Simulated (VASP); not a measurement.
Level of theory: LDA (Ceperley-Alder, Perdew-Zunger), VASP's LDA PAW potentials (set 64) (plane waves; VASP).

VASP input:

POSCAR:
```
ZnCl2
1
    3.5864713330     0.0000000000     0.0000000000
    0.0000000000     3.5864713330     0.0000000000
    0.0000000000    -0.0000000000    10.1593247306
Zn Cl
2 4
Direct
  0.0000000000   1.0000000000   0.0000000000
  0.5000000000   0.5000000000   0.5000000000
  0.5000000000   1.0000000000   0.1325475104
  0.5000000000   1.0000000000   0.6325475104
  0.0000000000   0.5000000000   0.3674524896
  0.0000000000   0.5000000000   0.8674524896
```

**INCAR**
```
SYSTEM = ZnCl2
PREC = Accurate
ENCUT = 400
EDIFF = 1E-7
NELM = 100
ALGO = Normal
LREAL = .FALSE.
LASPH = .TRUE.
ISMEAR = 0
SIGMA = 0.01
LMAXMIX = 4
LWAVE = .FALSE.
LCHARG = .FALSE.
LOPTICS = .TRUE.
NBANDS = 93
NEDOS = 1001
CSHIFT = 0.1
```

### KPOINTS
```
Automatic
0
G
 8 8 3
```

POTCAR, in this order: Zn Cl (LDA.64 set). Program: vasp_std.

Problem. Estimate the energy per atom (σ→0), band gap (on the k-mesh).

Solution. 
| Property | Value |
|---|---|
| energy per atom (σ→0) | -3.248 eV/atom |
| band gap (on the k-mesh) | 3.66 eV |

**OSZICAR**
```
...
DAV:   9    -0.194869896249E+02    0.15459E-02   -0.70854E-03  6312   0.261E-01    0.130E-01
DAV:  10    -0.194870254052E+02   -0.35780E-04   -0.45616E-04  6310   0.796E-02    0.539E-02
DAV:  11    -0.194870317181E+02   -0.63129E-05   -0.30060E-05  6832   0.197E-02    0.227E-02
DAV:  12    -0.194870347989E+02   -0.30808E-05   -0.13982E-06  6203   0.622E-03    0.520E-03
DAV:  13    -0.194870350900E+02   -0.29115E-06   -0.50849E-07  6611   0.279E-03    0.163E-03
DAV:  14    -0.194870351386E+02   -0.48600E-07   -0.24261E-08  5203   0.120E-03
   1 F= -.19487035E+02 E0= -.19487035E+02  d E =-.947312E-38
 imaginary and real dielectric function
```

The structure comes from a computed database's ZnCl2 entry (P4_2/nmc); how it stands against other phases isn't given here. It was relaxed first, which changed the volume by -12 %.
